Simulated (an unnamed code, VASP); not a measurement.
## Cross-check of Ti6HCO14 (TiO2(101) slab with HCOO) between VASP and the unnamed code

Aim: how closely do two programs agree when they are given the same cell, functional and k mesh? The cell is taken from a series of runs on this material, whose earlier steps may have relaxed, scaled, displaced or heated it; both programs get it as it stands.

Method: plane waves, with VASP 6.6.1 beside it; PBE with D4, in the unnamed code.

## 1. Starting point

The cell holds 88 atoms: 24 Ti, 56 O, 4 C and 4 H. Its edges and angles: a = 11.355 Å, b = 10.239 Å, c = 23.509 Å, α = 90.0°, β = 90.0°, γ = 90.0°. It derives from TiO2 (anatase). As first built, before any earlier steps moved the atoms or strained the cell (in the runner's words): anatase TiO2 (cell 3.785, 3.785, 9.514, 90, 90, 90), (101) slab of 2 repeat layers, 3 x 1 surface cells; atoms within 2.11 A of the bottom held; 4 HCOO on bridge sites; displaced by a Gaussian of 0.03 A. Vacuum lies along c.

## 2. The unnamed code: single point, PBE with D4

The unnamed code runs on its default PAW (the set named soft_2) files.

With cell and atoms fixed, the geometry can't cause a difference; cores, projectors, grids and the points listed under the comparison can.

input.yaml reads:

```yaml
crystal:
  lattice:
    - [11.355, 0.0, 0.0]
    - [0.0, 10.23926, 0.0]
    - [0.0, 0.0, 23.509]
  atoms:
    - { symbol: Ti, position: [0.00833, 0.08578, 0.32932] }
    - { symbol: Ti, position: [0.16524, 0.57716, 0.32928] }
    - { symbol: Ti, position: [0.16736, 0.29312, 0.36578] }
    - { symbol: Ti, position: [0.00157, 0.79177, 0.36864] }
    - { symbol: O, position: [0.00042, 0.26355, 0.35984] }
    - { symbol: O, position: [0.16239, 0.75905, 0.35776] }
    - { symbol: O, position: [0.16903, 0.47315, 0.39729] }
    - { symbol: O, position: [0.99749, 0.97809, 0.39785] }
    - { symbol: O, position: [0.99945, 0.61603, 0.33545] }
    - { symbol: O, position: [0.1701, 0.12003, 0.33615] }
    - { symbol: O, position: [0.1675, 0.39755, 0.29584] }
    - { symbol: O, position: [0.99895, 0.90216, 0.29794] }
    - { symbol: Ti, position: [0.002, 0.94164, 0.47914] }
    - { symbol: Ti, position: [0.16849, 0.44159, 0.47826] }
    - { symbol: Ti, position: [0.16672, 0.15985, 0.51426] }
    - { symbol: Ti, position: [0.9981, 0.65258, 0.51699] }
    - { symbol: O, position: [0.002, 0.12061, 0.51009] }
    - { symbol: O, position: [0.1673, 0.6195, 0.51034] }
    - { symbol: O, position: [0.16785, 0.33768, 0.54796] }
    - { symbol: O, position: [0.99672, 0.83597, 0.54597] }
    - { symbol: O, position: [0.99696, 0.48282, 0.48561] }
    - { symbol: O, position: [0.1705, 0.9848, 0.48422] }
    - { symbol: O, position: [0.16816, 0.26585, 0.44669] }
    - { symbol: O, position: [0.00313, 0.76679, 0.44833] }
    - { symbol: Ti, position: [0.33427, 0.07542, 0.32815] }
    - { symbol: Ti, position: [0.50168, 0.5879, 0.32761] }
    - { symbol: Ti, position: [0.50024, 0.29273, 0.36704] }
    - { symbol: Ti, position: [0.33547, 0.79432, 0.36262] }
    - { symbol: O, position: [0.33406, 0.25757, 0.36015] }
    - { symbol: O, position: [0.49766, 0.76268, 0.36214] }
    - { symbol: O, position: [0.5013, 0.47986, 0.39751] }
    - { symbol: O, position: [0.33361, 0.97591, 0.39679] }
    - { symbol: O, position: [0.32935, 0.61966, 0.33591] }
    - { symbol: O, position: [0.50202, 0.11456, 0.33618] }
    - { symbol: O, position: [0.50127, 0.399, 0.29926] }
    - { symbol: O, position: [0.33477, 0.89907, 0.29697] }
    - { symbol: Ti, position: [0.32996, 0.94423, 0.47913] }
    - { symbol: Ti, position: [0.50099, 0.44714, 0.48078] }
    - { symbol: Ti, position: [0.49904, 0.16355, 0.51388] }
    - { symbol: Ti, position: [0.32981, 0.66017, 0.5197] }
    - { symbol: O, position: [0.33353, 0.12278, 0.50941] }
    - { symbol: O, position: [0.50142, 0.62234, 0.50809] }
    - { symbol: O, position: [0.4989, 0.34065, 0.54465] }
    - { symbol: O, position: [0.33169, 0.84145, 0.54623] }
    - { symbol: O, position: [0.33655, 0.4811, 0.48456] }
    - { symbol: O, position: [0.49961, 0.97871, 0.48371] }
    - { symbol: O, position: [0.49944, 0.25894, 0.44839] }
    - { symbol: O, position: [0.34003, 0.76482, 0.4463] }
    - { symbol: Ti, position: [0.66451, 0.07679, 0.32612] }
    - { symbol: Ti, position: [0.83336, 0.58366, 0.3298] }
    - { symbol: Ti, position: [0.83521, 0.29791, 0.36695] }
    - { symbol: Ti, position: [0.66669, 0.79573, 0.36848] }
    - { symbol: O, position: [0.66676, 0.25779, 0.36084] }
    - { symbol: O, position: [0.83664, 0.76028, 0.36287] }
    - { symbol: O, position: [0.83317, 0.47429, 0.39549] }
    - { symbol: O, position: [0.66782, 0.97656, 0.39807] }
    - { symbol: O, position: [0.66981, 0.61551, 0.33586] }
    - { symbol: O, position: [0.83637, 0.11503, 0.33207] }
    - { symbol: O, position: [0.83326, 0.39596, 0.29828] }
    - { symbol: O, position: [0.66664, 0.90183, 0.29762] }
    - { symbol: Ti, position: [0.66607, 0.94324, 0.47929] }
    - { symbol: Ti, position: [0.83342, 0.44498, 0.48016] }
    - { symbol: Ti, position: [0.83196, 0.16033, 0.51692] }
    - { symbol: Ti, position: [0.67421, 0.65859, 0.51848] }
    - { symbol: O, position: [0.66728, 0.12596, 0.50957] }
    - { symbol: O, position: [0.83725, 0.62521, 0.5102] }
    - { symbol: O, position: [0.83723, 0.33543, 0.5463] }
    - { symbol: O, position: [0.6677, 0.8431, 0.54623] }
    - { symbol: O, position: [0.66567, 0.48337, 0.48473] }
    - { symbol: O, position: [0.83239, 0.98, 0.48671] }
    - { symbol: O, position: [0.83372, 0.26212, 0.44651] }
    - { symbol: O, position: [0.66392, 0.76436, 0.44751] }
    - { symbol: C, position: [0.41419, 0.91072, 0.65522] }
    - { symbol: O, position: [0.33954, 0.83978, 0.63248] }
    - { symbol: O, position: [0.5002, 0.97656, 0.63143] }
    - { symbol: H, position: [0.41286, 0.90722, 0.70106] }
    - { symbol: C, position: [0.00066, 0.97629, 0.6556] }
    - { symbol: O, position: [0.99434, 0.87694, 0.63283] }
    - { symbol: O, position: [0.00058, 0.09423, 0.634] }
    - { symbol: H, position: [0.00613, 0.98426, 0.70475] }
    - { symbol: C, position: [0.08289, 0.54889, 0.62662] }
    - { symbol: O, position: [0.00152, 0.4848, 0.60255] }
    - { symbol: O, position: [0.16381, 0.61587, 0.60143] }
    - { symbol: H, position: [0.08339, 0.55286, 0.67303] }
    - { symbol: C, position: [0.58316, 0.40888, 0.655] }
    - { symbol: O, position: [0.66461, 0.47215, 0.63186] }
    - { symbol: O, position: [0.50279, 0.34394, 0.63195] }
    - { symbol: H, position: [0.58268, 0.415, 0.70056] }
kpoints:
  mp_grid: { grid: [1, 1, 1] }
hamiltonian:
  xc: pbe
  dispersion: d4
scf:
  occupations: { method: fermi_dirac, width: 0.025 }
output:
  forces: true
```

Started as:

```console
$ dft run input.yaml --threads 4 --pin off --max-ram 8192MiB --backend cpu --events-out ev --progress --plain --runs-dir out
```

Numbers of over 12 decimals in the logs are rounded to 6 here.

The log of the run:

```text
Engine: dft, aarch64-unknown-linux-gnu
Pseudopotentials: kind: paw
Pseudopotential: Ti, paw, valence charge 12, recommended cutoff 420 eV (normal), Ti.paw
Pseudopotential: O, paw, valence charge 6, recommended cutoff 420 eV (normal), O.paw
Pseudopotential: C, paw, valence charge 4, recommended cutoff 420 eV (normal), C.paw
Pseudopotential: H, paw, valence charge 1, recommended cutoff 420 eV (normal), H.paw
Functional definition: PBE
  parameter kappa = 0.804
  parameter beta = 0.066725
  exchange = pbe_x(kappa = kappa, mu = beta*pi^2/3)
  correlation = pbe_c(beta = beta)
Crystal: 88 atoms, lattice volume = 2733.316 Å³
Basis set: ecut = 420 eV, 53417 PW (Γ), exchange–correlation on 160×144×320 points (8 copies of the dense FFT grid, shifted against one another)
Bands: 410, of which v1, the nominal top of the filled ones, is band 322 counted from 1 (321 counted from 0)
Symmetry: 1 space group operations
Space group: P1 (ITA 1), of the structure as read, at distance tolerance 1.4e-4 Å
k-points: 1
Non-local potential: Ti, projectors of the file, l = 0: 3, l = 1: 2, l = 2: 3, l = 3: 1
Non-local potential: O, projectors of the file, l = 0: 2, l = 1: 2, l = 2: 1
Non-local potential: C, projectors of the file, l = 0: 2, l = 1: 2, l = 2: 1
Non-local potential: H, projectors of the file, l = 0: 2, l = 1: 1
PAW form: soft (Blöchl's): semilocal exchange-correlation on the pseudo side does not see the compensation charge
PAW one-centre angular grid: Ti, 590 points (default); XC on 64 Gauss nodes
PAW one-centre angular grid: O, 110 points (default); XC on 64 Gauss nodes
PAW one-centre angular grid: C, 110 points (default); XC on 64 Gauss nodes
PAW one-centre angular grid: H, 110 points (default); XC on 64 Gauss nodes
Initial density: superposition of atomic densities (neutral atoms: chi_scale 0, normalization atom), corrected by the library's trained network
Initial wavefunctions: pseudopotential atomic-orbital guess
Functional: x = pbe(κ = 0.804, μ = 0.219515), c = pbe(β = 0.066725)
SCF iter   1: F=—  HF=-92914.924632 eV  |F-HF|=—  |Δ(HF+E_count)|=         —  Δρ=1.02e-2  dr2=5.16e0  ethr=1.77e-3  ⟨swp⟩=6.0  Hψ=1456  notcnv=0  defer=74
preconditioner: auto → LDOS  [metal: Δε(μ)=0.035 eV  Ē_g=9.544 eV  σ=0.025 eV  W_gap=0.33  n_scr=460 (ndim 8)  ℏωp=15.1 eV  f_vac=0.611  D(μ)=35.71/eV (n_scr^D=166)  β→1.0]
SCF iter   2: F=—  HF=-92916.808332 eV  |F-HF|=—  |Δ(HF+E_count)|=    1.88e0  Δρ=2.97e-2  dr2=4.46e1  ethr=8.01e-4  ⟨swp⟩=2.0  Hψ=704  notcnv=0  defer=82  recentre
SCF iter   3: F=—  HF=-92915.035055 eV  |F-HF|=—  |Δ(HF+E_count)|=    1.77e0  Δρ=1.47e-2  dr2=1.14e1  ethr=8.01e-4  ⟨swp⟩=2.0  Hψ=703  notcnv=0  defer=74
SCF iter   4: F=—  HF=-92914.598264 eV  |F-HF|=—  |Δ(HF+E_count)|=   4.37e-1  Δρ=8.68e-3  dr2=3.93e0  ethr=8.01e-4  ⟨swp⟩=1.0  Hψ=430  notcnv=0  defer=40
automatic band count: iteration 4 solves 373 bands in place of 410: the levels show a gap, and the empty bands left out lie too high to hold charge; the band table lists the bands solved (type scf.n_extra_bands for more)
SCF iter   5: F=—  HF=-92914.582624 eV  |F-HF|=—  |Δ(HF+E_count)|=   1.56e-2  Δρ=6.32e-3  dr2=2.15e0  ethr=6.11e-4  ⟨swp⟩=4.0  Hψ=702  notcnv=0  defer=79
automatic band count: iteration 5 solves 410 bands in place of 373: the levels no longer show a gap clear of their residuals, so the SCF keeps every band
SCF iter   6: F=—  HF=-92914.510073 eV  |F-HF|=—  |Δ(HF+E_count)|=   7.26e-2  Δρ=3.26e-3  dr2=4.13e-1  ethr=3.34e-4  ⟨swp⟩=2.0  Hψ=479  notcnv=0  defer=79
SCF iter   7: F=—  HF=-92914.492291 eV  |F-HF|=—  |Δ(HF+E_count)|=   1.78e-2  Δρ=2.60e-3  dr2=2.53e-1  ethr=6.42e-5  ⟨swp⟩=2.0  Hψ=338  notcnv=0  defer=79
SCF iter   8: F=—  HF=-92914.484435 eV  |F-HF|=—  |Δ(HF+E_count)|=   7.86e-3  Δρ=3.26e-3  dr2=5.20e-1  ethr=3.93e-5  ⟨swp⟩=3.0  Hψ=502  notcnv=0  defer=79
SCF iter   9: F=—  HF=-92914.479671 eV  |F-HF|=—  |Δ(HF+E_count)|=   4.76e-3  Δρ=1.73e-3  dr2=1.10e-1  ethr=3.93e-5  ⟨swp⟩=3.0  Hψ=339  notcnv=0  defer=79
SCF iter  10: F=—  HF=-92914.486026 eV  |F-HF|=—  |Δ(HF+E_count)|=   6.36e-3  Δρ=1.91e-3  dr2=1.67e-1  ethr=1.70e-5  ⟨swp⟩=2.0  Hψ=501  notcnv=0  defer=79
[...]
SCF iter  33: F=—  HF=-92914.488121 eV  |F-HF|=—  |Δ(HF+E_count)|=   9.22e-7  Δρ=1.71e-5  dr2=9.82e-6  ethr=2.29e-9  ⟨swp⟩=2.0  Hψ=485  notcnv=0  defer=79
SCF iter  34: F=—  HF=-92914.488119 eV  |F-HF|=—  |Δ(HF+E_count)|=   1.58e-6  Δρ=1.46e-5  dr2=6.12e-6  ethr=1.53e-9  ⟨swp⟩=2.0  Hψ=389  notcnv=0  defer=79
SCF iter  35: F=—  HF=-92914.488123 eV  |F-HF|=—  |Δ(HF+E_count)|=   3.75e-6  Δρ=1.36e-5  dr2=5.17e-6  ethr=9.50e-10  ⟨swp⟩=1.0  Hψ=331  notcnv=0  defer=79
SCF iter  36: F=—  HF=-92914.488127 eV  |F-HF|=—  |Δ(HF+E_count)|=   3.81e-6  Δρ=1.18e-5  dr2=4.12e-6  ethr=8.04e-10  ⟨swp⟩=2.0  Hψ=487  notcnv=0  defer=79
SCF iter  37: F=—  HF=-92914.488133 eV  |F-HF|=—  |Δ(HF+E_count)|=   5.63e-6  Δρ=6.70e-6  dr2=1.26e-6  ethr=6.40e-10  ⟨swp⟩=2.0  Hψ=502  notcnv=0  defer=79
SCF iter  38: F=—  HF=-92914.488134 eV  |F-HF|=—  |Δ(HF+E_count)|=   1.35e-6  Δρ=5.28e-6  dr2=7.24e-7  ethr=1.96e-10  ⟨swp⟩=2.0  Hψ=502  notcnv=0  defer=79
SCF iter  39: F=—  HF=-92914.488136 eV  |F-HF|=—  |Δ(HF+E_count)|=   2.16e-6  Δρ=4.20e-6  dr2=4.88e-7  ethr=1.12e-10  ⟨swp⟩=2.0  Hψ=470  notcnv=0  defer=79
SCF iter  40: F=—  HF=-92914.488139 eV  |F-HF|=—  |Δ(HF+E_count)|=   3.00e-6  Δρ=2.78e-6  dr2=2.58e-7  ethr=7.58e-11  ⟨swp⟩=2.0  Hψ=503  notcnv=0  defer=79
SCF iter  41: F=—  HF=-92914.488139 eV  |F-HF|=—  |Δ(HF+E_count)|=   4.34e-8  Δρ=2.13e-6  dr2=1.42e-7  ethr=4.01e-11  ⟨swp⟩=2.0  Hψ=502  notcnv=0  defer=79
SCF iter  42: F=-92914.488141 eV  HF=-92914.488139 eV  |F-HF|=1.53e-6  |Δ(HF+E_count)|=   1.99e-7  Δρ=1.69e-6  dr2=8.21e-8  ethr=1.55e-11  ⟨swp⟩=3.0  Hψ=1051  notcnv=0
SCF 1 converged in 42 iterations: F = -92914.488141 eV  dr2 = 8.21e-8
  greatest PAW one-centre occupation: 0.999 electrons in one spin orbital (limit 2), on the Ti atom at site 36 (counted from 0), in its partial waves of l = 0
SCF converged after 42 iterations
Free energy (F): -92914.488141 eV
Harris-Foulkes:  -92914.488139 eV  (|F-HF|=1.53e-6)
Internal energy: -92914.389357 eV  (E = F + TS)
E sigma→0 (E₀):  -92914.438749 eV
Entropy (-TS):   -0.098784 eV (-1.123 meV/atom)
Fermi energy:    -1.432629 eV
--- Per-component energies (eV) ---
  E_band       = -11493.405682
  E_kinetic    = 16707.763214
  E_local      = -590449.337790  (includes V_loc(G=0)·N_el)
  E_nonlocal   = 2880.287648
  E_hartree    = 286933.450931
  E_xc         = -6693.465194
  E_vxc        = -8473.026646  (∫ρ·V_xc dr)
  E_paw        = -34326.199019  (= ΣΔE_a)
  E_vpaw       = -6026.080478  (= ΣTr[D̂ρ^β])
  E_aug_tail   = 0.133875  (compensation charges beyond the density's cutoff)
  E_ewald      = 232044.073961
  E_disp       = -11.096984  (pairwise vdW)
  E_smearing   = -0.098784  (= −TS)
  E_closure    = 0.000000  (closes the sum)
  Σ components = -92914.488141   (vs F -92914.488141, Δ=0.00e0)
--- Forces (eV/Å), atoms counted from 1 ---
  atom   1  Ti    -2.62988515    -4.91439493     1.32495739
  atom   2  Ti    -0.17946431    -3.91412931     1.39368628
  atom   3  Ti     0.32314195     2.61909348    -1.81523700
  atom   4  Ti    -0.07498703     2.88456559    -2.39748532
  atom   5  O      0.71031894    -0.42875215     0.04631987
  atom   6  O      1.03030505    -0.12125023     0.13540525
  atom   7  O     -0.16348199     1.41980067    -0.83610667
  atom   8  O      0.43942523     0.93249709    -0.29825335
  atom   9  O      0.07731661    -0.64999740    -1.12177472
  atom  10  O      0.23524451    -1.20751599    -1.43618993
  atom  11  O     -0.02144017     1.90000453     1.40748557
  atom  12  O      0.35834387     1.75260538     1.33212333
  atom  13  Ti    -0.88425642     0.14405731     0.59467543
  atom  14  Ti     0.19972330    -1.51859039     2.36717999
  atom  15  Ti    -0.53745429     4.30341296    -0.36405275
  atom  16  Ti     1.33272738     2.19109524     0.37913237
  atom  17  O     -0.00698828     0.42339344     0.68496346
  atom  18  O      0.42288555     0.69845048    -1.37783811
  atom  19  O      0.23598758    -1.50816439    -1.95747181
  atom  20  O      0.21800838    -1.12717811    -0.90321306
  atom  21  O      0.73108991    -0.34300248    -0.88878386
  atom  22  O     -0.94572132    -0.73589564    -0.17781641
  atom  23  O     -0.08050900    -1.26474060     0.73952035
  atom  24  O      0.08485875    -1.46772140     0.97611484
[...]
atom  81  C     -0.23375239    -0.30451240    -1.94021985
  atom  82  O      0.55439942     1.79079013     0.57153927
  atom  83  O     -0.47589113    -0.12758734     2.21457717
  atom  84  H      0.20592063    -0.11761561     0.71731437
  atom  85  C      1.52896236     1.14943958    -3.14993470
  atom  86  O     -0.17194788     0.24775807     0.49232798
  atom  87  O     -1.18241274    -0.86964953     1.14211303
  atom  88  H     -0.32473714    -0.24440374     1.55099344
  max |Σ_I F_I| component: 1.71e-4 eV/Å
```

Elapsed: 96 s, on 4 threads of Arm Neoverse V1, shared host; peak memory 3.3 GiB.

The column dr2 measures how far the density is from self-consistency, as an energy; F and HF (Harris–Foulkes) agree once it is small.

[end of part 1 of 2]

[Lines on the potential files, build, host, timing and source positions are cut from VASP's logs without a mark.]

[Logs are printed without paths, hosts, clocks, repeated set-up lines and the standing remarks that a program may print on its own settings, such as how far it seeks lower states.]

[Hosts, paths, dates, database ids (printed as entryN), source tags and the programs' standing remarks are cut or masked in the printed files.]

[VASP runs that did not converge can be left out without a line of their own.]
